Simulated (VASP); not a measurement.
OSZICAR of a VASP run on BeGa₃₅N₃₆:

File OSZICAR:
```
       N       E                     dE             d eps       ncg     rms          rms(c)
DAV:   1    -0.519707310763E+03   -0.51971E+03   -0.22201E+01   732   0.123E+01    0.936E+00
DAV:   2    -0.519867311195E+03   -0.16000E+00   -0.71307E-01   879   0.148E+00    0.642E+00
DAV:   3    -0.519819543106E+03    0.47768E-01   -0.19557E-02   867   0.366E-01    0.373E+00
DAV:   4    -0.519799495601E+03    0.20048E-01   -0.14948E-02   834   0.223E-01    0.211E+00
DAV:   5    -0.519793531582E+03    0.59640E-02   -0.39266E-03   843   0.115E-01    0.117E+00
DAV:   6    -0.519791370209E+03    0.21614E-02   -0.89470E-04   843   0.686E-02    0.649E-01
DAV:   7    -0.519790641581E+03    0.72863E-03   -0.33127E-04   834   0.449E-02    0.359E-01
DAV:   8    -0.519790405795E+03    0.23579E-03   -0.10477E-04   834   0.258E-02    0.199E-01
DAV:   9    -0.519790332569E+03    0.73226E-04   -0.37131E-05   654   0.146E-02    0.110E-01
DAV:  10    -0.519790312442E+03    0.20127E-04   -0.13705E-05   438   0.881E-03    0.602E-02
DAV:  11    -0.519790308433E+03    0.40090E-05   -0.57815E-06   492   0.487E-03
   1 F= -.51979031E+03 E0= -.51979031E+03  d E =-.985360E-11  mag=     1.0000
```

### Question
Which electronic solver shows in the log?

### Answer
It is blocked Davidson (ALGO = Normal, or the opening steps of other solvers). The INCAR had ALGO = Normal.

### Question
How was spin treated?

### Answer
Collinear spin (ISPIN = 2): the summary line carries one mag value, 1.00 μB in the cell.

### Question
Can the final energy be trusted as converged?

### Answer
Self-consistency was reached. It stopped with EDIFF = 1E-5, NELM = 50 (HSE06 screened hybrid, plane waves, VASP's PBE PAW potentials (set 64)).  The cell is charged, with a uniform compensating background. The supercell is sampled at Γ alone, which is coarse: total energies, pressure and levels can be off, energies of defects by several tenths of an eV.

The cell is a supercell with a defect, built from GaN (wurtzite): Be_Ga, charge -2. The cell's shape comes from a PBE relaxation. The total moment is imposed (NUPDOWN = 1), the least that an odd number of electrons allows. The unpaired electron is spread over the whole cell, in the conduction band, so the energy isn't that of a charge state bound to the defect.
